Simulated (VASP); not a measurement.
# Gap of Te, level by level

How does the gap of Te depend on the functional? The levels: LDA, PBEsol, PBE, r2SCAN, TB-mBJ, TPSS, HSE06, B3LYP, HSE03, HSEsol, r2SCAN0, PBE + SOC, HSE06 + SOC and TB-mBJ + SOC. LASPH is on for some levels and off for others; the table marks which. The start is a cell from a database of measured crystal structures.

Calculated with VASP 6.6.1; LDA; plane waves and PAW (Te), in the first sound run; inputs show where later runs differ.

Most raw output is cut from this account.

## Step 1: The starting structure

The structure is trigonal, space group P3_121 (No. 152). Conventional cell: a = 4.457 Å, b = 4.457 Å, c = 5.929 Å, α = 90.00°, β = 90.00°, γ = 120.00°. Nearest to Te lie 2 Te at 2.84 Å.

## Step 2: Bands with LDA, k 4×4×3

Levels along the symmetry lines show where the bands peak and cross; KPOINTS_OPT computes them in the converged potential. LDA, the lowest rung, knows the local density alone.

Contents of INCAR:

```
SYSTEM = Te
PREC = Accurate
ENCUT = 400
EDIFF = 1E-06
NELM = 100
ISMEAR = 0
SIGMA = 0.02
LREAL = .FALSE.
ALGO = Normal
GGA = CA
NBANDS = 22
LORBIT = 11
LWAVE = .FALSE.
LCHARG = .FALSE.
KPAR = 4
```

Contents of POSCAR:

```
Te
1.0
    4.4572000000      0.0000000000      0.0000000000
   -2.2286000000      3.8600484297      0.0000000000
    0.0000000000      0.0000000000      5.9290000000
Te
3
Direct
    0.2633000000      0.0000000000      0.3333333333
    0.0000000000      0.2633000000      0.6666666667
    0.7367000000      0.7367000000      0.0000000000
```

Contents of KPOINTS:

```
Automatic mesh
0
Gamma
4 4 3
0 0 0
```

Contents of KPOINTS_OPT:

```
Line mode
16
Line-mode
Reciprocal
  0.00000000   0.00000000   0.00000000 GAMMA
  0.50000000   0.00000000   0.00000000 M

  0.50000000   0.00000000   0.00000000 M
  0.33333333   0.33333333   0.00000000 K

  0.33333333   0.33333333   0.00000000 K
  0.00000000   0.00000000   0.00000000 GAMMA

  0.00000000   0.00000000   0.00000000 GAMMA
  0.00000000   0.00000000   0.50000000 A

  0.00000000   0.00000000   0.50000000 A
  0.50000000   0.00000000   0.50000000 L

  0.50000000   0.00000000   0.50000000 L
  0.33333333   0.33333333   0.50000000 H

  0.33333333   0.33333333   0.50000000 H
  0.00000000   0.00000000   0.50000000 A

  0.50000000   0.00000000   0.50000000 L
  0.50000000   0.00000000   0.00000000 M

  0.33333333   0.33333333   0.00000000 K
  0.33333333   0.33333333   0.50000000 H
```

The projector-augmented-wave data sets are Te (PBE family, release 64).

Started as:

```bash
mpirun -np 4 vasp_std
```

Elapsed: 48 s, on 4 MPI ranks of AMD EPYC 7R43, shared host; peak memory 0.61 GiB; 3.1 min of CPU time.

Spin-orbit coupling is off here; with elements this heavy it splits and shifts levels by tenths of an eV or more. The PAW data sets were made with PBE, though LDA sets exist; this is a small mismatch.

This step gave:

```
SCF cycles                        : 12
electrons                         : 18
bands                             : 22
irreducible k-points              : 9
symmetry operations               : 6
free energy (TOTEN)               : -11.33 eV
Fermi energy                      : 5.502 eV
pressure                          : -0.9771 GPa
metallic                          : no
least gap on mesh and path        : 0.06000 eV
least direct gap on mesh and path : 0.09640 eV
valence top at k                  : 0.3333, 0.3333, 0.4667
conduction bottom at k            : 0.3333, 0.3333, 0.5
least direct gap at k             : 0.3333, 0.3333, 0.5
```

The electronic bands at the labelled points (eV, zero at the valence-band top; v1 is the highest filled band, c1 the lowest empty one):

```
          point     v4     v3     v2     v1    c1    c2    c3    c4
              Γ  -2.84  -1.69  -1.69  -0.77  0.96  0.96  1.59  4.84
0.47 of the way  -3.35  -1.47  -1.07  -0.85  0.84  1.04  1.79  3.85
              M  -3.57  -3.53  -1.16  -0.88  0.85  0.96  2.91  3.70
0.47 of the way  -3.45  -3.41  -1.90  -1.81  1.63  2.00  3.52  3.62
              K  -3.11  -3.11  -2.93  -2.67  2.82  2.82  3.17  4.72
0.47 of the way  -3.10  -1.96  -1.54  -1.53  1.59  1.67  2.02  4.13
              Γ  -2.84  -1.69  -1.69  -0.77  0.96  0.96  1.59  4.84
0.47 of the way  -2.54  -1.54  -1.53  -0.82  0.68  0.72  1.13  4.36
              A  -2.70  -1.36  -1.09  -1.09  0.48  0.50  0.50  3.95
0.53 of the way  -3.24  -2.10  -1.92  -1.32  1.27  1.90  2.14  4.39
              L  -3.71  -2.44  -2.09  -0.26  0.70  1.88  2.50  4.45
0.47 of the way  -4.37  -1.54  -1.45  -0.16  0.67  1.59  2.10  4.73
              H  -5.04  -1.08  -0.04  -0.04  0.06  1.39  1.39  5.75
0.53 of the way  -3.66  -2.01  -1.75  -0.85  0.74  2.03  2.22  4.51
              A  -2.70  -1.36  -1.09  -1.09  0.48  0.50  0.50  3.95
      jump to L  -3.71  -2.44  -2.09  -0.26  0.70  1.88  2.50  4.45
0.47 of the way  -3.59  -2.04  -1.85  -1.46  1.17  1.93  2.51  3.78
              M  -3.57  -3.53  -1.16  -0.88  0.85  0.96  2.91  3.70
      jump to K  -3.11  -3.11  -2.93  -2.67  2.82  2.82  3.17  4.72
0.53 of the way  -4.27  -2.51  -1.45  -0.98  1.58  2.28  2.38  5.25
              H  -5.04  -1.08  -0.04  -0.04  0.06  1.39  1.39  5.75
```

Force by atom:

```
atom  x (eV/Å)  y (eV/Å)  z (eV/Å)   size
 Te1     0.255     0.000     0.000  0.255
 Te2    -0.127     0.221     0.000  0.255
 Te3    -0.127    -0.221     0.000  0.255
```

The gap is 0.06 eV, indirect. So small a gap away from the labelled points may be a crossing that the sampling misses.

## Step 3: Bands with PBEsol, k 4×4×3

This step: PBEsol; plane waves and PAW (Te) (VASP 6.6.1).

PBEsol restores the gradient expansion of exchange and is tuned for the cells of solids.

INCAR, as its differences from that of step 2:

```diff
@@ -9,3 +9,3 @@
 ALGO = Normal
-GGA = CA
+GGA = PS
 NBANDS = 22
```

POSCAR is that of step 2.

KPOINTS is that of step 2.

KPOINTS_OPT is that of step 2.

Started as:

```bash
mpirun -np 4 vasp_std
```

Wall time 49 s (4 MPI ranks); peak memory 0.64 GiB.

The PAW data sets were made with PBE, which is usual practice but a small mismatch for other functionals.

Numbers from this step:

| Property | Result |
| --- | --- |
| free energy (TOTEN) | -10.49 eV |
| Fermi energy | 5.622 eV |
| pressure | -0.2022 GPa |
| least gap on mesh and path | 0.07130 eV |
| least direct gap on mesh and path | 0.1076 eV |

The electronic bands at the labelled points (eV, zero at the valence-band top; v1 is the highest filled band, c1 the lowest empty one):

```
          point     v4     v3     v2     v1    c1    c2    c3    c4
              Γ  -2.84  -1.70  -1.70  -0.77  0.97  0.97  1.61  4.82
0.47 of the way  -3.36  -1.48  -1.08  -0.85  0.85  1.06  1.80  3.83
              M  -3.58  -3.54  -1.16  -0.88  0.86  0.96  2.89  3.73
0.47 of the way  -3.45  -3.41  -1.91  -1.81  1.63  2.01  3.55  3.60
              K  -3.12  -3.12  -2.93  -2.67  2.83  2.83  3.19  4.70
0.47 of the way  -3.11  -1.97  -1.55  -1.54  1.60  1.68  2.03  4.11
              Γ  -2.84  -1.70  -1.70  -0.77  0.97  0.97  1.61  4.82
0.47 of the way  -2.55  -1.55  -1.53  -0.83  0.69  0.73  1.14  4.33
              A  -2.70  -1.37  -1.09  -1.09  0.49  0.51  0.51  3.91
0.53 of the way  -3.25  -2.11  -1.92  -1.32  1.27  1.92  2.16  4.37
              L  -3.71  -2.45  -2.10  -0.26  0.71  1.89  2.51  4.43
0.47 of the way  -4.38  -1.54  -1.45  -0.16  0.68  1.60  2.11  4.71
              H  -5.04  -1.09  -0.04  -0.04  0.07  1.40  1.40  5.73
0.53 of the way  -3.67  -2.01  -1.75  -0.85  0.75  2.04  2.23  4.49
              A  -2.70  -1.37  -1.09  -1.09  0.49  0.51  0.51  3.91
      jump to L  -3.71  -2.45  -2.10  -0.26  0.71  1.89  2.51  4.43
0.47 of the way  -3.60  -2.04  -1.85  -1.46  1.17  1.95  2.52  3.77
              M  -3.58  -3.54  -1.16  -0.88  0.86  0.96  2.89  3.73
      jump to K  -3.12  -3.12  -2.93  -2.67  2.83  2.83  3.19  4.70
0.53 of the way  -4.27  -2.52  -1.45  -0.98  1.59  2.29  2.40  5.23
              H  -5.04  -1.09  -0.04  -0.04  0.07  1.40  1.40  5.73
```

Force by atom:

```
atom  x (eV/Å)  y (eV/Å)  z (eV/Å)   size
 Te1     0.278     0.000     0.000  0.278
 Te2    -0.139     0.241     0.000  0.278
 Te3    -0.139    -0.241     0.000  0.278
```

The gap is 0.07 eV, indirect. So small a gap away from the labelled points may be a crossing that the sampling misses. Against LDA that is +0.01 eV; the cost is about the same.

## Step 4: Bands with PBE, k 4×4×3

This step: PBE; plane waves and PAW (Te) (VASP 6.6.1).

PBE, the usual starting point, adds the gradient of the density.

INCAR, as its differences from that of step 3:

```diff
@@ -9,3 +9,3 @@
 ALGO = Normal
-GGA = PS
+GGA = PE
 NBANDS = 22
```

POSCAR is that of step 3.

KPOINTS is that of step 3.

KPOINTS_OPT is that of step 3.

Started as:

```bash
mpirun -np 4 vasp_std
```

It took 46 s on 4 MPI ranks; peak memory 0.65 GiB.

At this level the cell is under a pressure of 2.1 GPa, so at these settings it is away from equilibrium.

Electronic bands along the path, in eV, zero at the valence-band top; v1 is the highest filled band, c1 the lowest empty one:

```
          point     v4     v3     v2     v1    c1    c2    c3    c4
              Γ  -2.83  -1.68  -1.68  -0.77  0.99  0.99  1.63  4.90
0.47 of the way  -3.34  -1.46  -1.07  -0.85  0.88  1.09  1.82  3.93
              M  -3.56  -3.50  -1.15  -0.88  0.90  1.00  3.00  3.73
0.47 of the way  -3.43  -3.38  -1.89  -1.80  1.67  2.03  3.55  3.69
              K  -3.09  -3.09  -2.91  -2.65  2.85  2.85  3.20  4.80
0.47 of the way  -3.09  -1.95  -1.53  -1.52  1.62  1.71  2.04  4.21
              Γ  -2.83  -1.68  -1.68  -0.77  0.99  0.99  1.63  4.90
0.47 of the way  -2.54  -1.53  -1.53  -0.83  0.72  0.74  1.18  4.42
              A  -2.70  -1.37  -1.08  -1.08  0.51  0.57  0.57  3.99
0.53 of the way  -3.23  -2.08  -1.91  -1.30  1.29  1.94  2.17  4.47
              L  -3.69  -2.42  -2.08  -0.25  0.74  1.90  2.54  4.52
0.47 of the way  -4.36  -1.54  -1.43  -0.15  0.71  1.62  2.13  4.81
              H  -5.01  -1.08  -0.04  -0.04  0.11  1.42  1.42  5.82
0.53 of the way  -3.65  -2.00  -1.73  -0.85  0.78  2.06  2.25  4.60
              A  -2.70  -1.37  -1.08  -1.08  0.51  0.57  0.57  3.99
      jump to L  -3.69  -2.42  -2.08  -0.25  0.74  1.90  2.54  4.52
0.47 of the way  -3.59  -2.02  -1.83  -1.44  1.21  1.97  2.54  3.86
              M  -3.56  -3.50  -1.15  -0.88  0.90  1.00  3.00  3.73
      jump to K  -3.09  -3.09  -2.91  -2.65  2.85  2.85  3.20  4.80
0.53 of the way  -4.24  -2.49  -1.43  -0.97  1.61  2.30  2.41  5.33
              H  -5.01  -1.08  -0.04  -0.04  0.11  1.42  1.42  5.82
```

The gap is 0.11 eV, indirect. So small a gap away from the labelled points may be a crossing that the sampling misses. Against LDA that is +0.05 eV; the cost is about the same.

## Step 5: Bands with r2SCAN, k 4×4×3

This step: r2SCAN; plane waves and PAW (Te) (VASP 6.6.1).

r2SCAN adds the kinetic-energy density, costs more than a GGA and is run with LASPH.

INCAR, as its differences from that of step 4:

```diff
@@ -9,3 +9,4 @@
 ALGO = Normal
-GGA = PE
+METAGGA = R2SCAN
+LASPH = .TRUE.
 NBANDS = 22
```

POSCAR is that of step 4.

KPOINTS is that of step 4.

KPOINTS_OPT is that of step 4.

Started as:

```bash
mpirun -np 4 vasp_std
```

Elapsed: 3.3 min, on 4 MPI ranks; peak memory 0.69 GiB; 12 min of CPU time.

The electronic bands at the labelled points (eV, zero at the valence-band top; v1 is the highest filled band, c1 the lowest empty one):

```
          point     v4     v3     v2     v1    c1    c2    c3    c4
              Γ  -2.93  -1.76  -1.76  -0.84  1.13  1.13  1.80  5.30
0.47 of the way  -3.51  -1.51  -1.12  -0.92  1.05  1.27  1.99  4.30
              M  -3.73  -3.62  -1.21  -0.93  1.07  1.18  3.33  3.99
0.47 of the way  -3.57  -3.50  -1.95  -1.86  1.85  2.22  3.80  4.04
              K  -3.19  -3.19  -3.00  -2.77  3.05  3.05  3.42  5.19
0.47 of the way  -3.22  -2.03  -1.60  -1.56  1.79  1.90  2.22  4.60
              Γ  -2.93  -1.76  -1.76  -0.84  1.13  1.13  1.80  5.30
0.47 of the way  -2.67  -1.64  -1.56  -0.90  0.84  0.89  1.39  4.82
              A  -2.84  -1.49  -1.15  -1.15  0.59  0.78  0.78  4.38
0.53 of the way  -3.37  -2.15  -2.03  -1.32  1.43  2.13  2.34  4.85
              L  -3.82  -2.50  -2.17  -0.23  0.89  2.05  2.74  4.90
0.47 of the way  -4.55  -1.62  -1.45  -0.13  0.85  1.77  2.31  5.19
              H  -5.22  -1.17  -0.03  -0.03  0.30  1.57  1.57  6.24
0.53 of the way  -3.81  -2.11  -1.77  -0.91  0.94  2.23  2.43  4.98
              A  -2.84  -1.49  -1.15  -1.15  0.59  0.78  0.78  4.38
      jump to L  -3.82  -2.50  -2.17  -0.23  0.89  2.05  2.74  4.90
0.47 of the way  -3.76  -2.11  -1.87  -1.47  1.36  2.17  2.74  4.21
              M  -3.73  -3.62  -1.21  -0.93  1.07  1.18  3.33  3.99
      jump to K  -3.19  -3.19  -3.00  -2.77  3.05  3.05  3.42  5.19
0.53 of the way  -4.41  -2.57  -1.46  -1.00  1.79  2.49  2.58  5.74
              H  -5.22  -1.17  -0.03  -0.03  0.30  1.57  1.57  6.24
```

The gap is 0.30 eV, indirect. Against LDA that is +0.24 eV; this run took 4.1 times the core time.

## Step 6: Bands with TB-mBJ, k 4×4×3

This step: TB-mBJ; plane waves and PAW (Te) (VASP 6.6.1).

TB-mBJ is a local potential fitted to gaps: it costs far less than a hybrid but gives no energy.

INCAR, as its differences from that of step 5:

```diff
@@ -4,3 +4,3 @@
 EDIFF = 1E-06
-NELM = 100
+NELM = 150
 ISMEAR = 0
@@ -9,3 +9,3 @@
 ALGO = Normal
-METAGGA = R2SCAN
+METAGGA = MBJ
 LASPH = .TRUE.
```

POSCAR is that of step 5.

KPOINTS is that of step 5.

KPOINTS_OPT is that of step 5.

Started as:

```bash
mpirun -np 4 vasp_std
```

Wall time 73 s (4 MPI ranks); peak memory 0.68 GiB; 4.6 min of CPU time.

This functional is a potential without an energy, so its energies, forces and stress mean nothing and are not read.

Electronic bands along the path, in eV, zero at the valence-band top; v1 is the highest filled band, c1 the lowest empty one:

```
          point     v4     v3     v2     v1    c1    c2    c3    c4
              Γ  -2.77  -1.65  -1.65  -0.80  1.18  1.18  1.85  5.19
0.47 of the way  -3.30  -1.39  -1.04  -0.86  1.09  1.30  1.96  4.35
              M  -3.49  -3.37  -1.09  -0.87  1.10  1.22  3.44  3.85
0.47 of the way  -3.34  -3.25  -1.79  -1.73  1.86  2.19  3.67  4.09
              K  -2.96  -2.96  -2.78  -2.58  2.98  2.98  3.33  5.20
0.47 of the way  -3.03  -1.90  -1.49  -1.40  1.79  1.85  2.19  4.64
              Γ  -2.77  -1.65  -1.65  -0.80  1.18  1.18  1.85  5.19
0.47 of the way  -2.52  -1.54  -1.45  -0.85  0.90  0.96  1.46  4.76
              A  -2.68  -1.39  -1.06  -1.06  0.65  0.87  0.87  4.28
0.53 of the way  -3.16  -2.01  -1.89  -1.22  1.45  2.13  2.32  4.87
              L  -3.58  -2.34  -2.03  -0.20  0.94  2.06  2.72  4.90
0.47 of the way  -4.28  -1.54  -1.35  -0.11  0.89  1.78  2.28  5.20
              H  -4.88  -1.12  -0.03  -0.03  0.37  1.58  1.58  6.21
0.53 of the way  -3.58  -1.98  -1.65  -0.84  0.99  2.21  2.41  5.02
              A  -2.68  -1.39  -1.06  -1.06  0.65  0.87  0.87  4.28
      jump to L  -3.58  -2.34  -2.03  -0.20  0.94  2.06  2.72  4.90
0.47 of the way  -3.53  -1.97  -1.74  -1.34  1.39  2.16  2.66  4.25
              M  -3.49  -3.37  -1.09  -0.87  1.10  1.22  3.44  3.85
      jump to K  -2.96  -2.96  -2.78  -2.58  2.98  2.98  3.33  5.20
0.53 of the way  -4.12  -2.40  -1.36  -0.92  1.76  2.44  2.52  5.74
              H  -4.88  -1.12  -0.03  -0.03  0.37  1.58  1.58  6.21
```

The gap is 0.37 eV, indirect. Against LDA that is +0.31 eV; this run took 1.5 times the core time.

## Step 7: Bands with TPSS, k 4×4×3

This step: TPSS; plane waves and PAW (Te) (VASP 6.6.1).

TPSS is an older meta-GGA.

INCAR, as its differences from that of step 6:

```diff
@@ -4,3 +4,3 @@
 EDIFF = 1E-06
-NELM = 150
+NELM = 100
 ISMEAR = 0
@@ -9,3 +9,3 @@
 ALGO = Normal
-METAGGA = MBJ
+METAGGA = TPSS
 LASPH = .TRUE.
```

POSCAR is that of step 6.

KPOINTS is that of step 6.

KPOINTS_OPT is that of step 6.

Started as:

```bash
mpirun -np 4 vasp_std
```

The job ended after 3.1 min (4 MPI ranks; peak memory 0.68 GiB).

The electronic bands at the labelled points (eV, zero at the valence-band top; v1 is the highest filled band, c1 the lowest empty one):

```
          point     v4     v3     v2     v1    c1    c2    c3    c4
              Γ  -2.80  -1.71  -1.71  -0.79  1.06  1.06  1.70  4.96
0.47 of the way  -3.36  -1.48  -1.08  -0.87  0.96  1.16  1.91  3.94
              M  -3.59  -3.55  -1.17  -0.89  0.97  1.09  3.00  3.82
0.47 of the way  -3.46  -3.43  -1.90  -1.81  1.72  2.12  3.64  3.71
              K  -3.13  -3.13  -2.92  -2.69  2.92  2.92  3.28  4.83
0.47 of the way  -3.09  -1.98  -1.54  -1.54  1.69  1.79  2.13  4.24
              Γ  -2.80  -1.71  -1.71  -0.79  1.06  1.06  1.70  4.96
0.47 of the way  -2.53  -1.57  -1.55  -0.85  0.79  0.81  1.26  4.47
              A  -2.68  -1.41  -1.12  -1.12  0.57  0.64  0.64  4.06
0.53 of the way  -3.23  -2.10  -1.94  -1.30  1.35  2.01  2.24  4.49
              L  -3.70  -2.45  -2.11  -0.25  0.81  1.97  2.60  4.56
0.47 of the way  -4.39  -1.55  -1.43  -0.15  0.78  1.70  2.21  4.83
              H  -5.07  -1.09  -0.03  -0.03  0.19  1.52  1.52  5.85
0.53 of the way  -3.66  -2.02  -1.73  -0.87  0.86  2.12  2.32  4.61
              A  -2.68  -1.41  -1.12  -1.12  0.57  0.64  0.64  4.06
      jump to L  -3.70  -2.45  -2.11  -0.25  0.81  1.97  2.60  4.56
0.47 of the way  -3.61  -2.04  -1.84  -1.45  1.26  2.05  2.62  3.88
              M  -3.59  -3.55  -1.17  -0.89  0.97  1.09  3.00  3.82
      jump to K  -3.13  -3.13  -2.92  -2.69  2.92  2.92  3.28  4.83
0.53 of the way  -4.29  -2.51  -1.43  -0.97  1.68  2.39  2.49  5.37
              H  -5.07  -1.09  -0.03  -0.03  0.19  1.52  1.52  5.85
```

The gap is 0.19 eV, indirect. So small a gap away from the labelled points may be a crossing that the sampling misses. Against LDA that is +0.13 eV; this run took 3.9 times the core time.

## Step 8: Starting orbitals for the hybrid with PBE, k 4×4×3

This step: PBE; plane waves and PAW (Te) (VASP 6.6.1).

A hybrid converges badly from random orbitals, so a cheap semilocal run writes a WAVECAR on the same mesh first.

Contents of INCAR:

```
SYSTEM = Te
PREC = Accurate
ENCUT = 400
EDIFF = 1E-05
NELM = 100
ISMEAR = 0
SIGMA = 0.02
LREAL = .FALSE.
ALGO = Normal
GGA = PE
NBANDS = 15
LORBIT = 11
LWAVE = .TRUE.
LCHARG = .FALSE.
KPAR = 4
```

POSCAR is that of step 7.

KPOINTS is that of step 7.

Started as:

```bash
mpirun -np 4 vasp_std
```

Wall time 8.2 s (4 MPI ranks); peak memory 0.58 GiB; 29 s of CPU time.

The gap is read on the k-mesh alone, so it is an upper bound where the band edges lie off the mesh.

A gap read on the k-mesh alone can miss the band edges.

This step gave:

```
SCF cycles                     : 11
bands                          : 15
free energy (TOTEN)            : -9.364 eV
Fermi energy                   : 5.798 eV
pressure                       : 2.121 GPa
valence top at k               : 0.25, 0.25, 0.3333
conduction bottom at k         : 0, 0, 0.3333
least direct gap at k          : 0.25, 0.25, 0.3333
gap on the k-mesh              : 0.8944 eV
least direct gap on the k-mesh : 1.044 eV
```

Force by atom:

```
atom  x (eV/Å)  y (eV/Å)  z (eV/Å)   size
 Te1     0.319     0.000     0.000  0.319
 Te2    -0.159     0.276     0.000  0.319
 Te3    -0.159    -0.276     0.000  0.319
```

## Step 9: Bands with HSE06, k 4×4×3

This step: HSE06; plane waves and PAW (Te) (VASP 6.6.1).

HSE06 mixes in a quarter of exact exchange at short range, at far higher cost; in semiconductors this cures much of the gap error, while metals seldom gain.

Contents of INCAR:

```
SYSTEM = Te
PREC = Accurate
ENCUT = 400
EDIFF = 1E-06
NELM = 100
ISMEAR = 0
SIGMA = 0.02
LREAL = .FALSE.
ALGO = Normal
LHFCALC = .TRUE.
AEXX = 0.25
GGA = PE
HFSCREEN = 0.2
LASPH = .TRUE.
NBANDS = 15
PRECFOCK = Fast
LORBIT = 11
LWAVE = .FALSE.
LCHARG = .FALSE.
KPAR = 4
```

POSCAR is that of step 8.

KPOINTS is that of step 8.

KPOINTS_OPT, as its differences from that of step 7:

```diff
@@ -1,3 +1,3 @@
 Line mode
-16
+6
 Line-mode
```

The run starts from files that an earlier step left in the folder.

Started as:

```bash
mpirun -np 4 vasp_std
```

Wall time 7.2 min (4 MPI ranks); peak memory 0.99 GiB; 28 min of CPU time.

The k-mesh is coarse for exact exchange; levels may shift by about 0.1 eV on a finer one.

The electronic bands at the labelled points (eV, zero at the valence-band top; v1 is the highest filled band, c1 the lowest empty one):

```
          point     v4     v3     v2     v1    c1    c2    c3    c4
              Γ  -2.99  -1.87  -1.87  -0.89  1.56  1.56  2.29  5.61
0.40 of the way  -3.54  -1.39  -1.06  -0.97  1.43  1.55  2.23  4.83
              M  -3.92  -3.84  -1.22  -0.97  1.42  1.56  3.60  4.55
0.40 of the way  -3.79  -3.74  -1.83  -1.75  2.05  2.43  4.18  4.40
              K  -3.37  -3.37  -3.11  -2.92  3.55  3.55  3.95  5.52
0.40 of the way  -3.41  -2.34  -1.90  -1.86  2.38  2.59  2.91  4.91
              Γ  -2.99  -1.87  -1.87  -0.89  1.56  1.56  2.29  5.61
0.40 of the way  -2.73  -1.76  -1.72  -0.94  1.32  1.33  1.89  5.22
              A  -2.91  -1.57  -1.22  -1.22  1.00  1.10  1.10  4.66
0.60 of the way  -3.59  -2.34  -2.14  -1.23  1.89  2.73  2.76  5.20
              L  -3.99  -2.63  -2.27  -0.23  1.25  2.53  3.20  5.26
0.60 of the way  -5.03  -1.46  -1.03  -0.07  1.10  2.08  2.53  5.78
              H  -5.52  -1.18  -0.02  -0.02  0.59  2.02  2.02  6.59
0.60 of the way  -3.74  -2.25  -1.93  -1.02  1.25  2.56  2.80  5.35
              A  -2.91  -1.57  -1.22  -1.22  1.00  1.10  1.10  4.66
      jump to L  -3.99  -2.63  -2.27  -0.23  1.25  2.53  3.20  5.26
0.40 of the way  -3.90  -2.11  -2.07  -1.42  1.83  2.62  3.02  4.72
              M  -3.92  -3.84  -1.22  -0.97  1.42  1.56  3.60  4.55
      jump to K  -3.37  -3.37  -3.11  -2.92  3.55  3.55  3.95  5.52
0.60 of the way  -4.82  -2.41  -1.23  -0.76  1.89  2.74  2.89  6.23
              H  -5.52  -1.18  -0.02  -0.02  0.59  2.02  2.02  6.59
```

The gap is 0.59 eV, indirect. The direct gap lies only 0.015 eV higher. Against LDA that is +0.53 eV; this run took 9.0 times the core time, on fewer points of the path.

(Part 1 of 3 ends here.)

[Lines on the potential files, build, host, timing and source positions are cut from VASP's logs without a mark.]

[Logs are printed without paths, hosts, clocks, repeated set-up lines and the standing remarks that a program may print on its own settings, such as how far it seeks lower states.]

[Hosts, paths, dates, database ids (printed as entryN), source tags and the programs' standing remarks are cut or masked in the printed files.]

[A measured line is paired with the nearest computed mode of its activity, which favours agreement.]

[In band tables of VASP the shares of atoms and orbitals are scaled to a sum of 1 inside the atoms' spheres.]
